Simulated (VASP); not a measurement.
# BiAs2P (P-4m2) in VASP: single point with LDA

Aim: the single point of BiAs2P with LDA.

Program: VASP 6.6.1. These are calculated values, not measurements. Logs are shortened: lines on timing, memory, paths and dates and some standing lists are left out, and cuts for length are marked.

## (1) The crystal as given

Symmetry: P-4m2, No. 115, tetragonal system. The conventional cell has a = 4.074 Å, b = 4.074 Å, c = 5.762 Å, α = 90.00°, β = 90.00°, γ = 90.00°. P (site symmetry -4m2) has 4 As at 2.50 Å as nearest neighbours. Bi (site symmetry -4m2) is surrounded by 4 As at 2.50 Å. Around As (site symmetry 2mm) lie 2 P at 2.50 Å and 2 Bi at 2.50 Å.

The cell was built by a generator and needn't be a form met in nature.

## (2) Single point, LDA

The input, INCAR:

```
ALGO = Normal
EDIFF = 1E-7
ENCUT = 520
GGA = CA
ISIF = 2
ISMEAR = 0
LASPH = T
LCHARG = F
LREAL = F
LWAVE = F
NBANDS = 23
NELM = 60
PREC = Accurate
SIGMA = 0.1
```

The input, KPOINTS:

```
k-points
0
Gamma
  4 4 4
```

The input, POSCAR:

```
BiAs2P
1.0
    4.0743200000      0.0000000000      0.0000000000
    0.0000000000      4.0743200000      0.0000000000
    0.0000000000      0.0000000000      5.7619600000
P Bi As
1 1 2
Direct
    0.0000000000      0.0000000000      0.0000000000
    0.5000000000      0.5000000000      0.5000000000
    0.0000000000      0.5000000000      0.2500000000
    0.5000000000      0.0000000000      0.7500000000
```

Potentials or basis: VASP PAW LDA potentials, release 64 (P, Bi_d, As).

The run is started by

```sh
cat potpaw_LDA.64/P/POTCAR potpaw_LDA.64/Bi_d/POTCAR potpaw_LDA.64/As/POTCAR > POTCAR
mpirun -np 1 vasp_std > vasp.out
```

OUTCAR:

```text
EDIFF = 1E-7
   ENCUT = 520
   GGA = CA
   ISIF = 2
   ISMEAR = 0
   LASPH = T
   LREAL = F
   NELM = 60
   PREC = Accurate

 ion  position               nearest neighbor table
   1  0.000  0.000  0.000-   3 2.50   4 2.50   3 2.50   4 2.50
   2  0.500  0.500  0.500-   3 2.50   4 2.50   4 2.50   3 2.50
   3  0.000  0.500  0.250-   1 2.50   2 2.50   1 2.50   2 2.50
   4  0.500  0.000  0.750-   1 2.50   2 2.50   2 2.50   1 2.50

  LATTYP: Found a simple tetragonal cell.
 ALAT       =     4.0743200000
 C/A-ratio  =     1.4142139056

  Lattice vectors:

 A1 = (   4.0743200000,   0.0000000000,   0.0000000000)
 A2 = (   0.0000000000,   4.0743200000,   0.0000000000)
 A3 = (   0.0000000000,   0.0000000000,   5.7619600000)

Analysis of symmetry for initial positions (statically):
=====================================================================
 Subroutine PRICEL returns:
 Original cell was already a primitive cell.

 Routine SETGRP: Setting up the symmetry group for a
 simple tetragonal supercell.

 Subroutine GETGRP returns: Found  8 space group operations
 (whereof  8 operations were pure point group operations)
 out of a pool of 16 trial point group operations.

The static configuration has the point symmetry D_2d.

Analysis of symmetry for dynamics (positions and initial velocities):
=====================================================================
 Subroutine PRICEL returns:
 Original cell was already a primitive cell.

 Routine SETGRP: Setting up the symmetry group for a
 simple tetragonal supercell.

 Subroutine GETGRP returns: Found  8 space group operations
 (whereof  8 operations were pure point group operations)
 out of a pool of 16 trial point group operations.

The dynamic configuration has the point symmetry D_2d.

 Subroutine INISYM returns: Found  8 space group operations
 (whereof  8 operations are pure point group operations),
 and found     1 'primitive' translations

----------------------------------------------------------------------------------------

                                     Primitive cell

  volume of cell :      95.6490

  direct lattice vectors                    reciprocal lattice vectors
     4.074320000  0.000000000  0.000000000     0.245439730  0.000000000  0.000000000
     0.000000000  4.074320000  0.000000000     0.000000000  0.245439730  0.000000000
     0.000000000  0.000000000  5.761960000     0.000000000  0.000000000  0.173552055

  length of vectors
     4.074320000  4.074320000  5.761960000     0.245439730  0.245439730  0.173552055

  position of ions in fractional coordinates (direct lattice)
     0.000000000  0.000000000  0.000000000
     0.500000000  0.500000000  0.500000000
     0.000000000  0.500000000  0.250000000
     0.500000000  0.000000000  0.750000000

  ion indices of the primitive-cell ions
   primitive index   ion index
                 1           1
                 2           2
                 3           3
                 4           4

----------------------------------------------------------------------------------------

 KPOINTS: k-points

Automatic generation of k-mesh.
 Grid dimensions read from file:
 generate k-points for:    4    4    4

 Generating k-lattice:

  Cartesian coordinates                     Fractional coordinates (reciprocal lattice)
     0.061359932  0.000000000  0.000000000     0.250000000  0.000000000  0.000000000
     0.000000000  0.061359932  0.000000000     0.000000000  0.250000000  0.000000000
     0.000000000  0.000000000  0.043388014     0.000000000  0.000000000  0.250000000

  Length of vectors
     0.061359932  0.061359932  0.043388014

  Shift w.r.t. Gamma in fractional coordinates (k-lattice)
     0.000000000  0.000000000  0.000000000

 Subroutine IBZKPT returns following result:
 ===========================================

 Found     18 irreducible k-points:

 Following reciprocal coordinates:
            Coordinates               Weight
  0.000000  0.000000  0.000000      1.000000
  0.250000  0.000000  0.000000      4.000000
  0.500000  0.000000  0.000000      2.000000
  0.250000  0.250000  0.000000      4.000000
  0.500000  0.250000  0.000000      4.000000
  0.500000  0.500000  0.000000      1.000000
[... 10 lines left out ...]
  0.500000  0.250000  0.500000      4.000000
  0.500000  0.500000  0.500000      1.000000
   k-points           NKPTS =     18   k-points in BZ     NKDIM =     18   number of bands    NBANDS=     23
   number of dos      NEDOS =    301   number of ions     NIONS =      4
   total plane-waves  NPLWV =  43200
   dimension x,y,z NGX =    30 NGY =   30 NGZ =   48
   dimension x,y,z NGXF=    60 NGYF=   60 NGZF=   96
   ions per type =               1   1   2
   NGX,Y,Z   is equivalent  to a cutoff of  12.24, 12.24, 13.85 a.u.
   NGXF,Y,Z  is equivalent  to a cutoff of  24.48, 24.48, 27.70 a.u.
 SYSTEM =  unknown system
   PREC   = accura    normal or accurate (medium, high low for compatibility)
   ISTART =      0    job   : 0-new  1-cont  2-samecut
   ICHARG =      2    charge: 1-file 2-atom 10-const
   ISPIN  =      1    spin polarized calculation?
   LNONCOLLINEAR =      F non collinear calculations
   LSORBIT =      F    spin-orbit coupling
   LASPH  =      T    aspherical Exc in radial PAW
   ENCUT  =  520.0 eV  38.22 Ry    6.18 a.u.   7.58  7.58 10.71*2*pi/ulx,y,z
   NELM   =     60;   NELMIN=  2; NELMDL= -5     # of ELM steps
   EDIFF  = 0.1E-06   stopping-criterion for ELM
   LREAL  =      F    real-space projection
   EDIFFG = 0.1E-05   stopping-criterion for IOM
   NSW    =      0    number of steps for IOM
   IBRION =     -1    ionic relax: 0-MD 1-quasi-New 2-CG
   NFREE  =      0    steps in history (QN), initial steepest desc. (CG)
   ISIF   =      2    stress and relaxation
   ISYM   =      2    0-nonsym 1-usesym 2-fastsym
   POTIM  = 0.5000    time-step for ionic-motion
   TEBEG  =    0.0;   TEEND  =   0.0 temperature during run
   PSTRESS=    0.0 pullay stress
   NELECT =      30.0000    total number of electrons
   NUPDOWN=      -1.0000    fix difference up-down
   EMIN   =  10.00;   EMAX   =-10.00  energy-range for DOS
   EFERMI =   0.00;   METHOD = LEGACY
   ISMEAR =     0;   SIGMA  =   0.10  broadening in eV -4-tet -1-fermi 0-gaus
   EFERMI_NEDOS =   21; number of points for ismear=-14 and -15
   IALGO  =     38    algorithm
   IMIX   =      4    mixing-type and parameters
     AMIX     =   0.40;   BMIX     =  1.00
     AMIX_MAG =   1.60;   BMIX_MAG =  1.00
  volume/ion in A,a.u.               =      23.91       161.37
  Fermi-wavevector in a.u.,A,eV,Ry     =   1.112300  2.101941 16.833267  1.237210
  Thomas-Fermi vector in A             =   2.248872
   LORBIT       =      0    0 simple, 1 ext, 2 COOP (PROOUT), +10 PAW based schemes
   GGA     = CA    functional components
   LHFCALC =     F    Hartree Fock is set to
   AEXX    =    0.0000 exact exchange contribution
   IVDW    =     0    specifies the selected vdW correction
   LEPSILON=     F    determine dielectric tensor
   LRPA    =     F    only Hartree local field effects (RPA)
 non-spin polarized calculation
 Gauss-broadening in eV      SIGMA  =   0.10
  energy-cutoff  :      520.00
  volume of cell :       95.65
 maximum number of plane-waves:      2616
   NGX = 15   NGY = 15   NGZ = 21

 number of electron      30.0000002 magnetization

 Free energy of the ion-electron system (eV)
  ---------------------------------------------------
  ext. energy  EPLUGINS =         0.00000000
  ---------------------------------------------------
  free energy    TOTEN  =       -17.97394089 eV

  energy without entropy =      -17.96128861  energy(sigma->0) =      -17.96761475

 E-fermi :   6.2953     XC(G=0):  -9.9580

 val. band max:        6.2781689396   @ k =   0.2500   0.2500   0.2500
 cond. band min:       6.3496292354   @ k =   0.5000   0.2500   0.0000
 fundamental gap:      0.0714602959
 Fermi energy:         6.2953391792

 k-point     1 :       0.0000    0.0000    0.0000
  band No.  band energies     occupation
      1     -17.4280      2.00000
      2     -17.3560      2.00000
      3     -17.3560      2.00000
      4     -17.2736      2.00000
      5     -17.2506      2.00000
      6      -9.3213      2.00000
[... 15 lines left out ...]
     22      12.6447      0.00000
     23      13.9202      0.00000

 k-point     2 :       0.2500    0.0000    0.0000
  band No.  band energies     occupation
      1     -17.4097      2.00000
      2     -17.3694      2.00000
      3     -17.3551      2.00000
      4     -17.2668      2.00000
      5     -17.2562      2.00000
      6      -8.8666      2.00000
[... 15 lines left out ...]
     22      12.0966      0.00000
     23      12.5148      0.00000

 k-point     3 :       0.5000    0.0000    0.0000
  band No.  band energies     occupation
      1     -17.3930      2.00000
      2     -17.3827      2.00000
      3     -17.3542      2.00000
      4     -17.2618      2.00000
      5     -17.2585      2.00000
      6      -8.0219      2.00000
[... 15 lines left out ...]
     22      12.4419      0.00000
     23      12.5633      0.00000

 k-point     4 :       0.2500    0.2500    0.0000
  band No.  band energies     occupation
      1     -17.3961      2.00000
      2     -17.3738      2.00000
      3     -17.3554      2.00000
      4     -17.2625      2.00000
      5     -17.2620      2.00000
      6      -8.3967      2.00000
[... 15 lines left out ...]
     22      11.3437      0.00000
     23      13.6350      0.00000

 k-point     5 :       0.5000    0.2500    0.0000
  band No.  band energies     occupation
      1     -17.3917      2.00000
      2     -17.3807      2.00000
      3     -17.3457      2.00000
      4     -17.2683      2.00000
      5     -17.2560      2.00000
      6      -7.4869      2.00000
[... 278 lines left out ...]
 k-point    16 :       0.2500    0.2500    0.5000
  band No.  band energies     occupation
      1     -17.3965      2.00000
      2     -17.3741      2.00000
      3     -17.3556      2.00000
      4     -17.2624      2.00000
      5     -17.2616      2.00000
      6      -8.0671      2.00000
[... 15 lines left out ...]
     22      12.1288      0.00000
     23      12.6620      0.00000

 k-point    17 :       0.5000    0.2500    0.5000
  band No.  band energies     occupation
      1     -17.3922      2.00000
      2     -17.3809      2.00000
      3     -17.3457      2.00000
      4     -17.2682      2.00000
      5     -17.2555      2.00000
      6      -7.4022      2.00000
[... 15 lines left out ...]
     22      12.0224      0.00000
     23      12.3688      0.00000

 k-point    18 :       0.5000    0.5000    0.5000
  band No.  band energies     occupation
      1     -17.3908      2.00000
      2     -17.3908      2.00000
      3     -17.3266      2.00000
      4     -17.2746      2.00000
      5     -17.2516      2.00000
      6      -6.1870      2.00000
[... 15 lines left out ...]
     22      13.5283      0.00000
     23      14.5406      0.00000

------------------------ aborting loop because EDIFF is reached ----------------------------------------

  FORCE on cell =-STRESS in cart. coord.  units (eV):
  Direction    XX          YY          ZZ          XY          YZ          ZX
  --------------------------------------------------------------------------------------
  -------------------------------------------------------------------------------------
  Total       10.3718240     10.3718240     11.0855048      0.0000000      0.0000000      0.0000000
  in kB      173.7341569    173.7341569    185.6887294      0.0000000      0.0000000      0.0000000
  external PRESSURE =     177.7190144 kB  Pullay stress =       0.0000000 kB

 VOLUME and BASIS-vectors are now :
 -----------------------------------------------------------------------------
  energy-cutoff  :      520.00
  volume of cell :       95.65
      direct lattice vectors                 reciprocal lattice vectors
     4.074320000  0.000000000  0.000000000     0.245439730  0.000000000  0.000000000
     0.000000000  4.074320000  0.000000000     0.000000000  0.245439730  0.000000000
     0.000000000  0.000000000  5.761960000     0.000000000  0.000000000  0.173552055

 POSITION                                       TOTAL-FORCE (eV/Angst)
 -----------------------------------------------------------------------------------
      0.00000      0.00000      0.00000        -0.000000      0.000000     -0.000000
      2.03716      2.03716      2.88098         0.000000     -0.000000     -0.000000
      0.00000      2.03716      1.44049         0.000000      0.000000     -3.440744
      2.03716      0.00000      4.32147         0.000000      0.000000      3.440744
 -----------------------------------------------------------------------------------
    total drift:                                0.000000      0.000000      0.000000

  FREE ENERGIE OF THE ION-ELECTRON SYSTEM (eV)
  ---------------------------------------------------
  free  energy   TOTEN  =       -17.9739408883 eV

  energy  without entropy=      -17.9612886065  energy(sigma->0) =      -17.96761475
```

It took 38 s on 1 thread of Intel Xeon Platinum 8259CL at 2.50GHz (Skylake/Cascade Lake), shared host; peak memory 0.19 GiB.

Results:

```yaml
Free_energy: -17.9739 eV
Pressure: 17.8 GPa
Largest_force: 3.441 eV/Å
Band_gap_on_the_k_mesh: none (metal or under the smearing width)
```

Forces in eV/Å, atoms in the order of the input:
```
P    0.000  0.000  0.000
Bi   0.000  0.000  0.000
As   0.000  0.000 -3.441
As   0.000  0.000  3.441
```

Levels at points of the mesh, in eV from the Fermi level:
```tsv
k point	band 11	band 12	band 13	band 14	band 15	band 16	band 17	band 18	band 19	band 20
(0.00, 0.00, 0.00)	-4.67	-2.46	-2.42	-2.42	-1.05	-1.00	0.40	0.40	0.47	4.39
(0.50, 0.00, 0.00)	-5.53	-3.76	-3.67	-0.91	-0.48	1.84	1.88	2.49	3.21	3.27
(0.50, 0.50, 0.00)	-5.06	-5.06	-5.00	-1.25	-1.10	-1.10	-0.77	4.90	5.82	5.82
(0.00, 0.00, 0.50)	-4.21	-4.04	-4.04	-1.01	-0.92	-0.19	0.31	2.59	2.59	3.94
(0.50, 0.00, 0.50)	-3.72	-3.58	-3.57	-2.93	-2.54	1.40	1.58	1.88	2.28	5.21
(0.50, 0.50, 0.50)	-5.67	-5.67	-5.51	0.91	1.47	1.47	1.84	2.43	2.76	2.76
```

Caveat: the k mesh is coarse (spacing up to 0.39 Å⁻¹), so the values aren't converged; so large a pressure means that the cell lies far from this level's equilibrium, or that cutoff or potentials fall short; spin-orbit coupling is left out, which moves the levels of the heavy elements; forces of over 1 eV/Å show positions far from the minimum, so gaps and moduli don't describe the material at rest.
